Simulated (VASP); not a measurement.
A cell of NbC (rock salt) near equilibrium:

```yaml
crystal:
  lattice:
    - [0.00000, 2.24131, 2.24131]
    - [2.24131, 0.00000, 2.24131]
    - [2.24131, 2.24131, 0.00000]
  atoms:
    - { symbol: Nb, position: [0.00000, 0.00000, 0.00000] }
    - { symbol: C, position: [0.50000, 0.50000, 0.50000] }
```

Level of theory: PBE GGA, VASP's PBE PAW potentials (set 64) (plane waves; VASP).

| run | ΔE (meV/atom) | σxx | σyy | σzz | largest shear component, with its sign (GPa) |
|---|---|---|---|---|---|
| as it is | 0.0 | -0.09 | -0.09 | -0.09 | 0.00 |
| after one change | 23.5 | 3.58 | 23.69 | 3.58 | 0.00 |
Stress is in GPa, positive when the cell is compressed.

Problem. Name the change that produced these shifts.
A. biaxial strain of +4.0 % in the xy plane
B. biaxial strain of -0.5 % in the yz plane
C. uniaxial strain of -3.0 % along y
D. biaxial strain of +4.0 % in the yz plane

Solution. C, uniaxial strain of -3.0 % along y

The compound is NbC in the rock salt structure. The electron count is odd and the run is not spin-polarised, which forces a metal.
